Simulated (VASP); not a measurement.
# TiB16N16 in VASP: notebook, part 2 of 3

VASP 6.6.1. The steps go on from the part before.

## 4. Single point, PBEsol, collinear spin, typed start

INCAR

```
SYSTEM = TiB16N16
  ALGO = Fast
  EDIFF = 1E-6
  ENCUT = 520
  GGA = PS
  ISIF = 2
  ISMEAR = -1
  ISPIN = 2
  LASPH = .True.
  LCHARG = .True.
  LELF = .True.
  LMAXMIX = 4
  LORBIT = 11
  LREAL = Auto
  LVHAR = .True.
  LWAVE = .False.
  MAGMOM = 0 0 0 0 0 0 0 0 0 0 0 0 0 0 0 0 0 0 0 0 0 0 0 0 0 0 0 0 0 0 0 0 1.79
  NBANDS = 96
  NELM = 150
  PREC = Accurate
  SIGMA = 0.02
```

KPOINTS

```
k-points
0
Gamma
  1 1 1
  0 0 0
```

POSCAR

```
TiB16N16
1.0
   10.0400000000      0.0000000000      0.0000000000
   -5.0200000000      8.6948950000      0.0000000000
    0.0000000000      0.0000000000     12.0000000000
B N Ti
16 16 1
Direct
    0.0024318636      0.0029475917      0.0863353333
    0.0044961306      0.2549721417      0.0844940833
    0.0024310914      0.5049556090      0.0859995000
    0.0018703350      0.7536655704      0.0858266667
    0.2517102024      0.0035126359      0.0858012500
    0.2523779427      0.2538977181      0.0829065000
    0.2523785499      0.5039467412      0.0828916667
    0.2517026830      0.7536667205      0.0858440833
    0.5004254860      0.0029497769      0.0863570833
    0.5014251734      0.2538987532      0.0828961667
    0.5017653476      0.5036225279      0.0819129167
    0.5014357024      0.7530080582      0.0833110833
    0.7504173745      0.0009158247      0.0850226667
    0.7503858945      0.2549821476      0.0844636667
    0.7514775745      0.5039507665      0.0828655833
    0.7514819904      0.7530084032      0.0832962500
    0.1684637031      0.0869070874      0.0852593333
    0.1702539110      0.3378610092      0.0812285833
    0.1684548108      0.5870237651      0.0851372500
    0.1684280735      0.8369485773      0.0862900833
    0.4183536854      0.0869069724      0.0852642500
    0.4184740303      0.3370424830      0.0821899167
    0.4184749233      0.5869114003      0.0823703333
    0.4183477332      0.8369171796      0.0855145000
    0.6686093707      0.0870528051      0.0863595000
    0.6675121441      0.3378627344      0.0811929167
    0.6683442347      0.5869119754      0.0823535833
    0.6675282352      0.8351489006      0.0819350833
    0.9183522814      0.0870465946      0.0863431667
    0.9183343476      0.3367653088      0.0859161667
    0.9184760373      0.5870231900      0.0851125833
    0.9184767583      0.8369140743      0.0854880000
    0.8356410174      0.1714852221      0.2459860000
```

Potentials or basis: VASP PAW PBE potentials, release 64 (B, N, Ti_sv).

On the command line:

```console
> cat potpaw_PBE.64/B/POTCAR potpaw_PBE.64/N/POTCAR potpaw_PBE.64/Ti_sv/POTCAR > POTCAR
> mpirun -np 1 vasp_gam > vasp.out
```

OUTCAR:

```text
SYSTEM = TiB16N16
   EDIFF = 1E-6
   ENCUT = 520
   GGA = PS
   ISIF = 2
   ISMEAR = -1
   ISPIN = 2
   LASPH = .True.
   LORBIT = 11
   LREAL = Auto
   NELM = 150
   PREC = Accurate

 ion  position               nearest neighbor table
   1  0.002  0.003  0.086-  32 1.44  17 1.44  29 1.46
   2  0.004  0.255  0.084-  18 1.44  29 1.46  30 1.46  33 2.43
   3  0.002  0.505  0.086-  31 1.44  19 1.44  30 1.46
   4  0.002  0.754  0.086-  20 1.45  32 1.45  31 1.45
   5  0.252  0.004  0.086-  20 1.45  17 1.45  21 1.45
   6  0.252  0.254  0.083-  22 1.44  18 1.44  17 1.45
   7  0.252  0.504  0.083-  23 1.44  18 1.44  19 1.45
   8  0.252  0.754  0.086-  20 1.45  24 1.45  19 1.45
   9  0.500  0.003  0.086-  21 1.44  24 1.44  25 1.46
  10  0.501  0.254  0.083-  22 1.44  26 1.44  21 1.45
  11  0.502  0.504  0.082-  27 1.45  22 1.45  23 1.45
  12  0.501  0.753  0.083-  23 1.44  28 1.44  24 1.45
  13  0.750  0.001  0.085-  28 1.44  29 1.46  25 1.46  33 2.44
  14  0.750  0.255  0.084-  26 1.44  25 1.46  30 1.46  33 2.43
  15  0.751  0.504  0.083-  27 1.44  26 1.44  31 1.45
  16  0.751  0.753  0.083-  27 1.44  28 1.44  32 1.45
  17  0.168  0.087  0.085-   1 1.44   5 1.45   6 1.45
  18  0.170  0.338  0.081-   2 1.44   7 1.44   6 1.44
  19  0.168  0.587  0.085-   3 1.44   8 1.45   7 1.45
  20  0.168  0.837  0.086-   8 1.45   4 1.45   5 1.45
[... 447 lines left out ...]
  energy-cutoff  :      520.00
  volume of cell :     1047.56
      direct lattice vectors                 reciprocal lattice vectors
    10.040000000  0.000000000  0.000000000     0.099601594  0.057505007  0.000000000
    -5.020000000  8.694895000  0.000000000     0.000000000  0.115010014  0.000000000
     0.000000000  0.000000000 12.000000000     0.000000000  0.000000000  0.083333333

 POSITION                                       TOTAL-FORCE (eV/Angst)
 -----------------------------------------------------------------------------------
      0.00962      0.02563      1.03602         0.080333     -0.045581      0.122903
     -1.23482      2.21696      1.01393         0.114830      0.069013     -0.061632
     -2.51047      4.39054      1.03199         0.000180      0.090440      0.122714
     -3.76462      6.55304      1.02992         0.016055      0.008960     -0.006344
      2.50954      0.03054      1.02962         0.000529     -0.020745     -0.002977
      1.25931      2.20761      0.99488         0.004153      0.001216      0.007396
[... 25 lines left out ...]
      5.02020      7.27688      1.02586        -0.014390      0.034481     -0.031949
      7.52898      1.49105      2.95183         0.001456     -0.007282     -0.207264
 -----------------------------------------------------------------------------------
    total drift:                                0.000965      0.014685     -0.005752

  FREE ENERGIE OF THE ION-ELECTRON SYSTEM (eV)
  ---------------------------------------------------
  free  energy   TOTEN  =      -295.4707766683 eV

  energy  without entropy=     -295.4707737208  energy(sigma->0) =     -295.47077519

 total charge

# of ion       s       p       d       tot
------------------------------------------
    1        0.735   1.416   0.000   2.152
    2        0.729   1.446   0.000   2.175
    3        0.735   1.416   0.000   2.152
    4        0.736   1.423   0.000   2.160
    5        0.736   1.423   0.000   2.160
    6        0.737   1.427   0.000   2.165
[... 25 lines left out ...]
   32        1.217   2.784   0.000   4.001
   33        2.169   6.000   2.050  10.219
--------------------------------------------------
tot         33.416  73.348   2.050 108.814

 magnetization (x)

# of ion       s       p       d       tot
------------------------------------------
    1        0.001   0.001   0.000   0.002
    2        0.003   0.045   0.000   0.048
    3        0.001   0.001   0.000   0.002
    4        0.000   0.001   0.000   0.001
    5        0.000   0.001   0.000   0.001
    6        0.000   0.004   0.000   0.004
[... 25 lines left out ...]
   32       -0.000   0.003   0.000   0.003
   33       -0.051  -0.006   1.842   1.784
--------------------------------------------------
tot         -0.050   0.186   1.842   1.978
```

stdout:

```text
POSCAR found type information on POSCAR B N Ti
 POSCAR found :  3 types and      33 ions
 scaLAPACK will be used
 -----------------------------------------------------------------------------
|                                                                             |
|                                                                             |
|     You enforced a specific xc type in the INCAR file but a different       |
|     I HOPE YOU KNOW WHAT YOU ARE DOING!                                     |
|                                                                             |
 -----------------------------------------------------------------------------

 LDA part: xc-table for (Slater+PW92), standard interpolation
 POSCAR, INCAR and KPOINTS ok, starting setup
 FFT: planning ... GRIDC
 FFT: planning ... GRID_SOFT
 FFT: planning ... GRID
 WAVECAR not read
 entering main loop
WARNING in EDDRMM: call to ZHEGV failed, returncode =   8  4     33
WARNING in EDDRMM: call to ZHEGV failed, returncode =   6  3     33
```

It took 10 min on 1 thread of Intel Xeon Platinum 8488C (Sapphire Rapids), shared host; peak memory 1.5 GiB.

Results:

| Quantity | Value |
| --- | --- |
| Free energy | -295.4708 eV |
| Largest force | 0.265 eV/Å |
| Band gap on the k mesh | 0.49 eV, direct |
| Net moment | 2.00 μB per cell |
| Site moments | B +0.00, +0.05; N +0.00, +0.01, -0.00, -0.01; Ti +1.78 μB |
| Valence electrons inside the program's atomic spheres | B 2.15, 2.17, 2.16; N 4.00, 4.01, 3.98; Ti 10.22 |

Forces in eV/Å, atoms in the order of the input:
```
B    0.080 -0.046  0.123
B    0.115  0.069 -0.062
B    0.000  0.090  0.123
B    0.016  0.009 -0.006
B    0.001 -0.021 -0.003
B    0.004  0.001  0.007
B   -0.001  0.008  0.011
B   -0.015  0.009 -0.006
B   -0.079 -0.046  0.122
B   -0.004  0.001  0.007
B    0.000  0.000  0.023
B   -0.005 -0.003  0.007
B   -0.002 -0.137 -0.056
B   -0.115  0.067 -0.062
B    0.001  0.007  0.010
B    0.003 -0.004  0.006
N   -0.036 -0.007 -0.031
N   -0.052 -0.032 -0.011
N   -0.019 -0.028 -0.030
N    0.000  0.001  0.007
N    0.035 -0.006 -0.031
N    0.000 -0.011 -0.006
N   -0.007  0.005 -0.006
N    0.014  0.033 -0.032
N    0.221  0.130  0.065
N    0.052 -0.031 -0.010
N    0.007  0.005 -0.006
N    0.001  0.059 -0.017
N   -0.221  0.131  0.066
N    0.000 -0.255  0.068
N    0.019 -0.027 -0.030
N   -0.014  0.034 -0.032
Ti   0.001 -0.007 -0.207
```

Caveat: the PAW data sets were made with another functional, which shifts forces and pressure a little.

## 5. Single point, PBEsol, collinear spin, typed start

INCAR

```
  ALGO = Fast
  EDIFF = 1E-7
  ENCUT = 520
  GGA = PS
  ISIF = 2
  ISMEAR = -1
  ISPIN = 2
  LASPH = T
  LCHARG = T
  LELF = T
  LMAXMIX = 4
  LORBIT = 11
  LREAL = Auto
  LVHAR = T
  LWAVE = F
  MAGMOM = 0 0 0 0 0 0 0 0 0 0 0 0 0 0 0 0 0 0 0 0 0 0 0 0 0 0 0 0 0 0 0 0 1.79
  NBANDS = 96
  NELM = 150
  PREC = Accurate
  SIGMA = 0.02
```

KPOINTS

```
k-points
0
Gamma
  1 1 1
```

POSCAR

```
TiB16N16
1.0
   10.0400000000      0.0000000000      0.0000000000
   -5.0200000000      8.6948950000      0.0000000000
    0.0000000000      0.0000000000     12.0000000000
B N Ti
16 16 1
Direct
    0.0029242951      0.0037691082      0.0832326667
    0.0046255749      0.2560607115      0.0835008333
    0.0024132115      0.5052314030      0.0875417500
    0.0020981539      0.7544094552      0.0847687500
    0.2521217363      0.0044631936      0.0836325000
    0.2529725599      0.2549317732      0.0809096667
    0.2527886153      0.5050493422      0.0829010000
    0.2519674125      0.7545467772      0.0849387500
    0.5012105767      0.0041516315      0.0848264167
    0.5020487929      0.2545368288      0.0833884167
    0.5021606792      0.5045683703      0.0822476667
    0.5017824796      0.7541442421      0.0832085833
    0.7507305386      0.0027419538      0.0851837500
    0.7513214904      0.2546399928      0.0875236667
    0.7519847444      0.5045165008      0.0846529167
    0.7516826357      0.7539138771      0.0827995833
    0.1690702408      0.0879488481      0.0820689167
    0.1707955341      0.3389410683      0.0797856667
    0.1687096795      0.5878926658      0.0853368333
    0.1686664160      0.8378384098      0.0846779167
    0.4186007253      0.0878418888      0.0839957500
    0.4191638425      0.3379802746      0.0818119167
    0.4189199980      0.5879292389      0.0827020000
    0.4185093791      0.8377564076      0.0843114167
    0.6682936259      0.0877671323      0.0860642500
    0.6685920510      0.3380066119      0.0848371667
    0.6687429473      0.5876153766      0.0828885833
    0.6679594590      0.8363569658      0.0821387500
    0.9189543488      0.0877993351      0.0809956667
    0.9186595784      0.3376066071      0.0891830833
    0.9187533954      0.5878159541      0.0861693333
    0.9186731307      0.8375773370      0.0837350000
    0.8853407904      0.1442809833      0.2582065833
```

Potentials or basis: VASP PAW PBE potentials, release 64 (B, N, Ti_sv).

On the command line:

```console
> cat potpaw_PBE.64/B/POTCAR potpaw_PBE.64/N/POTCAR potpaw_PBE.64/Ti_sv/POTCAR > POTCAR
> mpirun -np 1 vasp_gam > vasp.out
```

OUTCAR:

```text
EDIFF = 1E-7
   ENCUT = 520
   GGA = PS
   ISIF = 2
   ISMEAR = -1
   ISPIN = 2
   LASPH = T
   LORBIT = 11
   LREAL = Auto
   NELM = 150
   PREC = Accurate

 ion  position               nearest neighbor table
   1  0.003  0.004  0.083-  17 1.44  32 1.45  29 1.46
   2  0.005  0.256  0.084-  18 1.45  30 1.46  29 1.46  33 2.40
   3  0.002  0.505  0.088-  31 1.45  19 1.45  30 1.46
   4  0.002  0.754  0.085-  20 1.45  32 1.45  31 1.45
   5  0.252  0.004  0.084-  21 1.45  17 1.45  20 1.45
   6  0.253  0.255  0.081-  22 1.45  18 1.45  17 1.45
   7  0.253  0.505  0.083-  23 1.44  18 1.44  19 1.45
   8  0.252  0.755  0.085-  24 1.45  20 1.45  19 1.45
   9  0.501  0.004  0.085-  21 1.45  24 1.45  25 1.45
  10  0.502  0.255  0.083-  22 1.45  26 1.45  21 1.45
  11  0.502  0.505  0.082-  27 1.45  22 1.45  23 1.45
  12  0.502  0.754  0.083-  28 1.44  23 1.45  24 1.45
  13  0.751  0.003  0.085-  28 1.45  25 1.46  29 1.46  33 2.50
  14  0.751  0.255  0.088-  26 1.44  25 1.45  30 1.46
  15  0.752  0.505  0.085-  27 1.45  26 1.45  31 1.45
  16  0.752  0.754  0.083-  28 1.44  27 1.45  32 1.45
  17  0.169  0.088  0.082-   1 1.44   5 1.45   6 1.45
  18  0.171  0.339  0.080-   7 1.44   6 1.45   2 1.45
  19  0.169  0.588  0.085-   3 1.45   8 1.45   7 1.45
  20  0.169  0.838  0.085-   4 1.45   8 1.45   5 1.45
  21  0.419  0.088  0.084-   9 1.45   5 1.45  10 1.45
  22  0.419  0.338  0.082-   6 1.45  10 1.45  11 1.45
  23  0.419  0.588  0.083-   7 1.44  12 1.45  11 1.45
  24  0.419  0.838  0.084-   9 1.45   8 1.45  12 1.45
  25  0.668  0.088  0.086-  14 1.45   9 1.45  13 1.46
  26  0.669  0.338  0.085-  14 1.44  15 1.45  10 1.45
  27  0.669  0.588  0.083-  16 1.45  15 1.45  11 1.45
  28  0.668  0.836  0.082-  16 1.44  12 1.44  13 1.45
  29  0.919  0.088  0.081-   1 1.46   2 1.46  13 1.46  33 2.27
  30  0.919  0.338  0.089-  14 1.46   3 1.46   2 1.46
  31  0.919  0.588  0.086-   3 1.45   4 1.45  15 1.45
  32  0.919  0.838  0.084-   1 1.45   4 1.45  16 1.45
  33  0.885  0.144  0.258-  29 2.27   2 2.40  13 2.50

  LATTYP: Found a hexagonal cell.
 ALAT       =    10.0400000000
 C/A-ratio  =     1.1952191235

[... 327 lines left out ...]
 Fermi energy:        -0.2714353813

 spin component 2

 k-point     1 :       0.0000    0.0000    0.0000
  band No.  band energies     occupation
      1     -55.8260      1.00000
      2     -32.3246      1.00000
      3     -32.3082      1.00000
      4     -32.2063      1.00000
      5     -21.2058      1.00000
      6     -20.1810      1.00000
[... 74 lines left out ...]
     81       2.2249      0.00000
     82       2.3058      0.00000
 [bands above 82 left out]

------------------------ aborting loop because EDIFF is reached ----------------------------------------

  FORCE on cell =-STRESS in cart. coord.  units (eV):
  Direction    XX          YY          ZZ          XY          YZ          ZX
  --------------------------------------------------------------------------------------
  -------------------------------------------------------------------------------------
  Total       -2.0260637     -1.9039715     -0.3980056      0.5429243      0.2990027     -0.6380176
  in kB       -3.0987346     -2.9120024     -0.6087240      0.8303679      0.4573055     -0.9758071
  external PRESSURE =      -2.2064870 kB  Pullay stress =       0.0000000 kB

 VOLUME and BASIS-vectors are now :
 -----------------------------------------------------------------------------
  energy-cutoff  :      520.00
  volume of cell :     1047.56
      direct lattice vectors                 reciprocal lattice vectors
    10.040000000  0.000000000  0.000000000     0.099601594  0.057505007  0.000000000
    -5.020000000  8.694895000  0.000000000     0.000000000  0.115010014  0.000000000
     0.000000000  0.000000000 12.000000000     0.000000000  0.000000000  0.083333333

 POSITION                                       TOTAL-FORCE (eV/Angst)
 -----------------------------------------------------------------------------------
      0.01044      0.03277      0.99879         0.002870     -0.005144     -0.012856
     -1.23898      2.22642      1.00201         0.017234     -0.004464     -0.024751
     -2.51203      4.39293      1.05050         0.009527     -0.002406      0.010254
     -3.76607      6.55951      1.01723         0.007258     -0.003249      0.029180
      2.50890      0.03881      1.00359         0.008873     -0.003627     -0.001995
      1.26009      2.21661      0.97092         0.012368     -0.003920     -0.026675
[... 25 lines left out ...]
      5.01884      7.28265      1.00482         0.009288     -0.003170     -0.005911
      8.16453      1.25451      3.09848        -0.304840      0.155605     -0.028593
 -----------------------------------------------------------------------------------
    total drift:                                0.006839      0.029499     -0.004272

  FREE ENERGIE OF THE ION-ELECTRON SYSTEM (eV)
  ---------------------------------------------------
  free  energy   TOTEN  =      -295.6152767537 eV

  energy  without entropy=     -295.6152764451  energy(sigma->0) =     -295.61527660

 total charge

# of ion       s       p       d       tot
------------------------------------------
    1        0.734   1.421   0.000   2.156
    2        0.729   1.453   0.000   2.182
    3        0.735   1.422   0.000   2.157
    4        0.736   1.425   0.000   2.162
    5        0.737   1.426   0.000   2.163
    6        0.737   1.427   0.000   2.164
[... 25 lines left out ...]
   32        1.217   2.783   0.000   4.000
   33        2.167   5.973   2.138  10.278
--------------------------------------------------
tot         33.414  73.327   2.138 108.879

 magnetization (x)

# of ion       s       p       d       tot
------------------------------------------
    1        0.001   0.008   0.000   0.010
    2        0.003   0.055   0.000   0.058
    3        0.001   0.006   0.000   0.007
    4        0.000   0.002   0.000   0.002
    5        0.000   0.002   0.000   0.002
    6        0.000   0.003   0.000   0.004
[... 25 lines left out ...]
   32        0.000   0.004   0.000   0.004
   33        0.136   0.014   2.006   2.157
--------------------------------------------------
tot          0.156   0.240   2.006   2.402
```

OSZICAR:

```text
N       E                     dE             d eps       ncg     rms          rms(c)
DAV:   1     0.145739683043E+04    0.14574E+04   -0.65299E+04   400   0.124E+03
DAV:   2    -0.100449155121E+03   -0.15578E+04   -0.14952E+04   544   0.313E+02
[... 35 lines left out ...]
RMM:  38    -0.295615273211E+03   -0.14589E-05   -0.21643E-07   318   0.933E-04    0.149E-04
RMM:  39    -0.295615274848E+03   -0.16370E-05   -0.73729E-08   297   0.834E-04    0.803E-05
RMM:  40    -0.295615276115E+03   -0.12672E-05   -0.20630E-07   323   0.986E-04    0.127E-04
RMM:  41    -0.295615276502E+03   -0.38755E-06   -0.61343E-08   273   0.703E-04    0.482E-05
RMM:  42    -0.295615276674E+03   -0.17198E-06   -0.36312E-08   264   0.656E-04    0.444E-05
RMM:  43    -0.295615276754E+03   -0.79312E-07   -0.94074E-08   249   0.660E-04
   1 F= -.29561528E+03 E0= -.29561528E+03  d E =-.308607E-06  mag=     4.0000
```

stdout:

```text
POSCAR found type information on POSCAR B N Ti
 POSCAR found :  3 types and      33 ions
[... 27 lines left out ...]
 num prob  num prob  num prob  num prob  num prob  num prob  num prob WARNING in EDDRMM: call to ZHEGV failed, returncode =   6  3     83
 num prob  num prob RMM:  40    -0.295615276115E+03   -0.12672E-05   -0.20630E-07   323   0.986E-04    0.127E-04
 num prob  num prob  num prob  num prob  num prob  num prob  num prob  num prob  num prob  num prob  num prob  num prob  num prob RMM:  41    -0.295615276502E+03   -0.38755E-06   -0.61343E-08   273   0.703E-04    0.482E-05
 num prob  num prob  num prob  num prob  num prob  num prob  num prob  num prob  num prob  num prob  num prob RMM:  42    -0.295615276674E+03   -0.17198E-06   -0.36312E-08   264   0.656E-04    0.444E-05
 num prob  num prob  num prob  num prob  num prob  num prob  num prob  num prob  num prob  num prob  num prob  num prob RMM:  43    -0.295615276754E+03   -0.79312E-07   -0.94074E-08   249   0.660E-04
```

It took 13 min on 1 thread of Intel Xeon Platinum 8488C (Sapphire Rapids), shared host; peak memory 1.5 GiB.

Results:

| Property | Result |
| --- | --- |
| Free energy | -295.6153 eV |
| Largest force | 0.343 eV/Å |
| Band gap on the k mesh | 0.58 eV, direct |
| Net moment | 4.00 μB per cell |
| Site moments | B +0.01, +0.06, +0.00, +0.05; N +0.01, +0.00, -0.00; Ti +2.16 μB |
| Valence electrons inside the program's atomic spheres | B 2.16, 2.18, 2.17; N 4.00, 3.99, 3.98; Ti 10.28 |

Forces on the atoms (eV/Å):
```
B    0.003 -0.005 -0.013
B    0.017 -0.004 -0.025
B    0.010 -0.002  0.010
B    0.007 -0.003  0.029
B    0.009 -0.004 -0.002
B    0.012 -0.004 -0.027
B    0.008  0.001 -0.033
B    0.009 -0.005 -0.003
B    0.007 -0.006  0.035
B    0.010  0.000  0.029
B    0.010 -0.004  0.006
B    0.007 -0.006  0.002
B    0.009 -0.020 -0.011
B    0.007 -0.003  0.014
B    0.010 -0.007  0.020
B    0.014 -0.006 -0.025
N    0.006 -0.007  0.006
N    0.007 -0.002 -0.018
N    0.012 -0.003  0.008
N    0.009 -0.004 -0.001
N    0.008 -0.008  0.000
N    0.009 -0.004 -0.005
N    0.009 -0.004 -0.005
N    0.010 -0.005 -0.006
N    0.017 -0.016  0.026
N    0.002 -0.002  0.013
N    0.006 -0.005 -0.001
N    0.005 -0.001 -0.011
N    0.017 -0.007 -0.009
N    0.022 -0.002  0.027
N    0.008 -0.004  0.002
N    0.009 -0.003 -0.006
Ti  -0.305  0.156 -0.029
```

Caveat: the PAW data sets were made with another functional, which shifts forces and pressure a little. A hybrid or GW would open this gap; PBEsol tends to underestimate it.

(Part 2 of 3 ends here.)
